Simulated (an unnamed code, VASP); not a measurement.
# Cross-check of Ta between VASP and the unnamed code, part 2 of 2

Wanted: the spread between two codes on one cell, functional and k mesh. Of the first pair: The structure shown is the start of the unnamed-code relaxation below; VASP solves that cell, so the two are compared at the walk's first step.

VASP 6.6.1 and the unnamed code.

So far. Step 4 (Side by side): The forces differ by 2.3 meV/Å r.m.s., which is 1.0 % of the r.m.s. force of 0.235 eV/Å (both taken over all components). Where the cell holds vacuum, a pressure given here is an average over it and none of the material. Step 5 (unnamed code: relaxation, PBEsol): This is the run of step 2 again, met here at its other cell.

## Step 6: VASP: single point, PBEsol, relaxed atoms in a fixed cell, pair 2

Level of this step: PBEsol; plane waves and PAW (Ta_pv) (VASP).

The same cell, functional, mesh and smearing now go to VASP, with its own data sets.

Contents of INCAR:

```
SYSTEM = Ta
PREC = Accurate
ENCUT = 400
EDIFF = 1E-06
NELM = 120
ISMEAR = -1
SIGMA = 0.05
LREAL = .FALSE.
ALGO = Normal
GGA = PS
NBANDS = 54
LASPH = .TRUE.
LORBIT = 11
LWAVE = .FALSE.
LCHARG = .FALSE.
ISIF = 2
GGA_COMPAT = .FALSE.
KPAR = 2
```

Contents of POSCAR:

```
Ta
1.0
    3.3030000000      0.0000000000      0.0000000000
    1.6515000000      2.3355736983      0.0000000000
    0.0000000000      0.0000000000     30.3490158878
Ta
8
Direct
    1.0000000000      0.0000000000      0.7626968138
    0.5000000000      0.0000000000      0.6900230107
    1.0000000000      0.0000000000      0.6139297207
    0.5000000000      0.0000000000      0.5384785740
    1.0000000000      0.0000000000      0.4615214260
    0.5000000000      0.0000000000      0.3860702793
    1.0000000000      0.0000000000      0.3099769893
    0.5000000000      0.0000000000      0.2373031862
```

Contents of KPOINTS:

```
Automatic mesh
0
Gamma
12 12 1
0 0 0
```

Potentials, in the order of the species: Ta_pv (PBE family, release 64).

On the command line:

```sh
$ mpirun -np 2 vasp_std
```

Numbers of over 12 decimals in the logs are rounded to 6 here.

Output:

```text
[banner, memory and clock lines left out]
running    2 mpi-ranks, on    1 nodes
[...]
[... a notice as in an earlier step ...]

 LDA part: xc-table for (Slater+PW92), standard interpolation
 POSCAR, INCAR and KPOINTS ok, starting setup
[...]
entering main loop
       N       E                     dE             d eps       ncg     rms          rms(c)
DAV:   1     0.782013536600E+03    0.78201E+03   -0.45102E+04  5492   0.130E+03
DAV:   2    -0.664987264872E+02   -0.84851E+03   -0.83058E+03  5226   0.415E+02
DAV:   3    -0.103502661424E+03   -0.37004E+02   -0.35665E+02  6004   0.759E+01
DAV:   4    -0.104980540919E+03   -0.14779E+01   -0.14521E+01  5976   0.138E+01
[...]
DAV:  28    -0.979292925183E+02   -0.41191E-05   -0.23397E-07  3098   0.183E-03    0.970E-04
DAV:  29    -0.979292951093E+02   -0.25909E-05   -0.28096E-07  3098   0.119E-03    0.428E-04
DAV:  30    -0.979292954937E+02   -0.38448E-06   -0.44571E-08  2910   0.626E-04
   1 F= -.97929295E+02 E0= -.97884031E+02  d E =-.905285E-01
```

From OUTCAR (step 6):

```text
  Total       -4.1483932     -4.6492521     -0.2701289      0.0000000      0.0000000      0.0000000
  in kB      -28.3885844    -31.8160982     -1.8485654      0.0000000      0.0000000      0.0000000
  external PRESSURE =     -20.6844160 kB  Pullay stress =       0.0000000 kB

 POSITION                                       TOTAL-FORCE (eV/Angst)
 -----------------------------------------------------------------------------------
      0.00000      0.00000     23.14710         0.000000      0.000000      0.010456
      1.65150      0.00000     20.94152        -0.000000      0.000000     -0.013543
      0.00000      0.00000     18.63216         0.000000      0.000000      0.025707
      1.65150      0.00000     16.34229         0.000000      0.000000     -0.156301
      0.00000      0.00000     14.00672         0.000000      0.000000      0.156301
      1.65150      0.00000     11.71685        -0.000000      0.000000     -0.025707
      0.00000      0.00000      9.40750         0.000000      0.000000      0.013543
      1.65150      0.00000      7.20192         0.000000      0.000000     -0.010456
 -----------------------------------------------------------------------------------
    total drift:                                0.000000      0.000000      0.000000

  FREE ENERGIE OF THE ION-ELECTRON SYSTEM (eV)
  ---------------------------------------------------
  free  energy   TOTEN  =       -97.9292954937 eV

  energy  without entropy=      -97.8387670386  energy(sigma->0) =      -97.88403127

[... 2 parts as in an earlier step ...]

[... 1 further part left out ...]
[key lines of the parts left out:]
E-fermi :   1.5424
```

## Step 7: Comparison

What differs besides the data sets and the points named for the pairs above, as far as they apply: the data sets hold 104 valence electrons in the unnamed code (on its PAW soft_1 files) and 88 in VASP. Total energies have different zeros and are not compared.

Forces (eV/Å; atoms numbered as in POSCAR):

| atom | unnamed code x, y, z | VASP x, y, z |
| --- | --- | --- |
| Ta1 | 0.000, 0.000, 0.000 | 0.000, 0.000, 0.010 |
| Ta2 | 0.000, 0.000, -0.016 | 0.000, 0.000, -0.014 |
| Ta3 | 0.000, 0.000, 0.027 | 0.000, 0.000, 0.026 |
| Ta4 | 0.000, 0.000, -0.156 | 0.000, 0.000, -0.156 |
| Ta5 | 0.000, 0.000, 0.156 | 0.000, 0.000, 0.156 |
| Ta6 | 0.000, 0.000, -0.027 | 0.000, 0.000, -0.026 |
| Ta7 | 0.000, 0.000, 0.016 | 0.000, 0.000, 0.014 |
| Ta8 | 0.000, 0.000, 0.000 | 0.000, 0.000, -0.010 |

The forces differ by 3.1 meV/Å r.m.s., which is 6.8 % of the r.m.s. force of 0.046 eV/Å (both taken over all components). Where the cell holds vacuum, a pressure given here is an average over it and none of the material.

## Step 8: unnamed code: single point, PBEsol, pair 3

A single point takes one fixed geometry, so differences don't come from the geometry; what else differs is listed under the comparison.

The cell is taken from a series of runs on this material, whose earlier steps may have relaxed, scaled, displaced or heated it; both programs get it as it stands.

Contents of input.yaml:

```yaml
crystal:
  lattice:
    - [3.303, 0.0, 0.0]
    - [1.6515, 2.3355736983, 0.0]
    - [0.0, 0.0, 30.3490158878]
  atoms:
    - { symbol: Ta, position: [0.0, 0.0, 0.7626968138] }
    - { symbol: Ta, position: [0.5, 0.0, 0.6900230107] }
    - { symbol: Ta, position: [0.0, 0.0, 0.6139297207] }
    - { symbol: Ta, position: [0.5, 0.0, 0.538478574] }
    - { symbol: Ta, position: [0.0, 0.0, 0.461521426] }
    - { symbol: Ta, position: [0.5, 0.0, 0.3860702793] }
    - { symbol: Ta, position: [0.0, 0.0, 0.3099769893] }
    - { symbol: Ta, position: [0.5, 0.0, 0.2373031862] }
kpoints:
  mp_grid: { grid: [16, 16, 1] }
scf:
  occupations: { method: fermi_dirac, width: 0.05 }
  n_extra_bands: 9
hamiltonian:
  xc: pbesol
  pseudopotentials: { kind: paw, paw: { folder: soft_1 }, xc_functional: pbe }
output:
  forces: true
  write_potential: true
  volumetric_format: []
  dos:
    projected: true
    de: 0.05
    e_range: [-30, 12]
    method: { smearing: { sigma: 0.15, scheme: gaussian } }
  eigenstates:
    kpoints:
      - [0.5, 0.0, 0.0]
      - [0.45, 0.0, 0.0]
      - [0.4, 0.0, 0.0]
      - [0.35, 0.0, 0.0]
      - [0.3, 0.0, 0.0]
      - [0.25, 0.0, 0.0]
      - [0.2, 0.0, 0.0]
      - [0.15, 0.0, 0.0]
      - [0.1, 0.0, 0.0]
      - [0.05, 0.0, 0.0]
      - [0.0, 0.0, 0.0]
      - [0.0, 0.05, 0.0]
      - [0.0, 0.1, 0.0]
      - [0.0, 0.15, 0.0]
      - [0.0, 0.2, 0.0]
      - [0.0, 0.25, 0.0]
      - [0.0, 0.3, 0.0]
      - [0.0, 0.35, 0.0]
      - [0.0, 0.4, 0.0]
      - [0.0, 0.45, 0.0]
      - [0.0, 0.5, 0.0]
      - [0.02777778, -0.02777778, 0.0]
      - [0.05555556, -0.05555556, 0.0]
      - [0.08333333, -0.08333333, 0.0]
      - [0.11111111, -0.11111111, 0.0]
      - [0.13888889, -0.13888889, 0.0]
      - [0.16666667, -0.16666667, 0.0]
      - [0.19444444, -0.19444444, 0.0]
      - [0.22222222, -0.22222222, 0.0]
      - [0.25, -0.25, 0.0]
      - [0.27777778, -0.27777778, 0.0]
      - [0.30555556, -0.30555556, 0.0]
      - [0.33333333, -0.33333333, 0.0]
      - [0.36111111, -0.36111111, 0.0]
      - [0.38888889, -0.38888889, 0.0]
      - [0.41666667, -0.41666667, 0.0]
      - [0.44444444, -0.44444444, 0.0]
      - [0.47222222, -0.47222222, 0.0]
    e_range: [-8.0, 4.0]
    unfold:
      supercell_matrix: [[1, 0, 0], [0, 1, 0], [0, 0, 1]]
      layers:
        axis: 3
        edges: [0.105503, 0.348024, 0.389279, 0.610721, 0.651976, 0.894496]
```

On the command line:

```sh
$ dft run input.yaml --threads 4 --pin off --max-ram 11264MiB --backend cpu --events-out ev --progress --plain --runs-dir out
```

Output:

```text
[...]
Crystal: 8 atoms, lattice volume = 234.124 Å³
Basis set: ecut = 420 eV, 4595 PW (Γ), exchange–correlation on 48×40×432 points (8 copies of the dense FFT grid, shifted against one another)
Bands: 61, of which v1, the nominal top of the filled ones, is band 52 counted from 1 (51 counted from 0)
Symmetry: 8 space group operations
[...]
k-points: 73 of 256
[...]
--- Band table (eV; the first three rows and the last of 73) ---
  k-point 0: bands = [... 48 lower, 9.7347, 9.7910, 10.0085, 10.1446, 10.2179, 10.2419, 10.2690, 10.2923, ... 5 higher]
  k-point 1: bands = [... 48 lower, 9.7389, 9.7429, 10.0678, 10.0861, 10.1508, 10.2017, 10.2379, 10.3558, ... 5 higher]
  k-point 2: bands = [... 48 lower, 9.6917, 9.6984, 9.8299, 9.8483, 9.9374, 10.1319, 10.2025, 10.2453, ... 5 higher]
  k-point 72: bands = [... 48 lower, 8.7427, 8.7508, 8.8050, 8.9870, 9.2768, 9.7540, 9.8646, 9.8834, ... 5 higher]
[key lines of the parts left out:]
SCF converged after 12 iterations
Free energy (F): -78456.786157 eV
Fermi energy:    9.551570 eV
```

Elapsed: 66 s, on 4 threads of Intel Xeon at 2.50GHz (Skylake/Cascade Lake), shared host; peak memory 1.2 GiB.

## Step 9: VASP: single point, PBEsol, pair 3

The same cell, functional, mesh and smearing now go to VASP, with its own data sets.

INCAR is that of step 6.

POSCAR is that of step 6.

Contents of KPOINTS:

```
Automatic mesh
0
Gamma
16 16 1
0 0 0
```

On the command line:

```sh
$ mpirun -np 2 vasp_std
```

Output:

```text
[... set-up lines as in an earlier step ...]
 entering main loop
       N       E                     dE             d eps       ncg     rms          rms(c)
DAV:   1     0.777500320220E+03    0.77750E+03   -0.45140E+04  9428   0.130E+03
DAV:   2    -0.666943636569E+02   -0.84419E+03   -0.82619E+03  8894   0.414E+02
DAV:   3    -0.103517866132E+03   -0.36824E+02   -0.35515E+02 10180   0.755E+01
DAV:   4    -0.104984642559E+03   -0.14668E+01   -0.14417E+01 10296   0.138E+01
[...]
DAV:  28    -0.979469625169E+02   -0.65751E-05   -0.34614E-07  5420   0.228E-03    0.958E-04
DAV:  29    -0.979469644143E+02   -0.18974E-05   -0.21556E-07  5292   0.128E-03    0.437E-04
DAV:  30    -0.979469647664E+02   -0.35215E-06   -0.47865E-08  5028   0.662E-04
   1 F= -.97946965E+02 E0= -.97907549E+02  d E =-.788324E-01
```

From OUTCAR (step 9):

```text
  Total       -3.7200834     -4.4855673     -0.3837363      0.0000000      0.0000000      0.0000000
  in kB      -25.4575435    -30.6959586     -2.6260122      0.0000000      0.0000000      0.0000000
  external PRESSURE =     -19.5931714 kB  Pullay stress =       0.0000000 kB

 POSITION                                       TOTAL-FORCE (eV/Angst)
 -----------------------------------------------------------------------------------
      0.00000      0.00000     23.14710         0.000000      0.000000     -0.028132
      1.65150      0.00000     20.94152        -0.000000      0.000000      0.030907
      0.00000      0.00000     18.63216         0.000000      0.000000      0.020251
      1.65150      0.00000     16.34229         0.000000      0.000000     -0.144458
      0.00000      0.00000     14.00672         0.000000      0.000000      0.144458
      1.65150      0.00000     11.71685         0.000000      0.000000     -0.020251
      0.00000      0.00000      9.40750         0.000000      0.000000     -0.030907
      1.65150      0.00000      7.20192         0.000000      0.000000      0.028132
 -----------------------------------------------------------------------------------
    total drift:                                0.000000      0.000000      0.000000

  FREE ENERGIE OF THE ION-ELECTRON SYSTEM (eV)
  ---------------------------------------------------
  free  energy   TOTEN  =       -97.9469647664 eV

  energy  without entropy=      -97.8681323779  energy(sigma->0) =      -97.90754857

[... 1 part as in an earlier step ...]

[... 2 further parts left out ...]
[key lines of the parts left out:]
E-fermi :   1.5435
```

## Step 10: Differences

What differs besides the data sets and the points named for the pairs above, as far as they apply: the data sets hold 104 valence electrons in the unnamed code (on its PAW soft_1 files) and 88 in VASP. Total energies have different zeros and are not compared.

Forces (eV/Å; atoms numbered as in POSCAR):

```csv
atom,"unnamed code x, y, z","VASP x, y, z"
Ta1,"0.000, 0.000, -0.039","0.000, 0.000, -0.028"
Ta2,"0.000, 0.000, 0.029","0.000, 0.000, 0.031"
Ta3,"0.000, 0.000, 0.022","0.000, 0.000, 0.020"
Ta4,"0.000, 0.000, -0.144","0.000, 0.000, -0.144"
Ta5,"0.000, 0.000, 0.144","0.000, 0.000, 0.144"
Ta6,"0.000, 0.000, -0.022","0.000, 0.000, -0.020"
Ta7,"0.000, 0.000, -0.029","0.000, 0.000, -0.031"
Ta8,"0.000, 0.000, 0.039","0.000, 0.000, 0.028"
```

The forces differ by 3.2 meV/Å r.m.s., which is 7.3 % of the r.m.s. force of 0.044 eV/Å (both taken over all components). Where the cell holds vacuum, a pressure given here is an average over it and none of the material.

## Step 11: What came out

| Property | Result |
| --- | --- |
| r.m.s. force difference (single point, PBEsol, start cell, pair 1) | 1.00 % of the r.m.s. force |
| r.m.s. force difference (single point, PBEsol, relaxed atoms in a fixed cell, pair 2) | 3.1 meV/Å |
| r.m.s. force difference (single point, PBEsol, pair 3) | 3.2 meV/Å |

In words: The r.m.s. force difference is 1.00 % of the r.m.s. force (single point, PBEsol, start cell, pair 1), within the 3 % picked in this series as the mark of a large difference. The data sets hold unlike numbers of valence electrons (104 in the unnamed code and 88 in VASP), so part of the differences may come from the potentials. Pairs 2 and 3 hold one cell, so they aren't independent. Such differences can come from data sets, numerical settings and the points named under the comparisons, not from the functional's error against experiment.

[Lines on the potential files, build, host, timing and source positions are cut from VASP's logs without a mark.]

[Logs are printed without paths, hosts, clocks, repeated set-up lines and the standing remarks that a program may print on its own settings, such as how far it seeks lower states.]

[Hosts, paths, dates, database ids (printed as entryN), source tags and the programs' standing remarks are cut or masked in the printed files.]

[VASP runs that did not converge can be left out without a line of their own.]
